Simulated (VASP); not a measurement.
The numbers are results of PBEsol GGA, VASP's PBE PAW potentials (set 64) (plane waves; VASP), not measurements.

Gaps are without spin-orbit coupling.

The volume per atom is 10.89 Å³/atom and the band gap (over mesh and band path) is 6.92 eV. The smallest direct gap (over mesh and band path) comes out as 6.92 eV.

Question: Which relaxed crystal gives these values?
A) GaP, P6_3mc (186)
B) HgTe, P3_121 (152)
C) MgF2, P4_2/mnm (136)
D) ZrSe2, P-3m1 (164)

Answer: C, MgF2, P4_2/mnm (136)
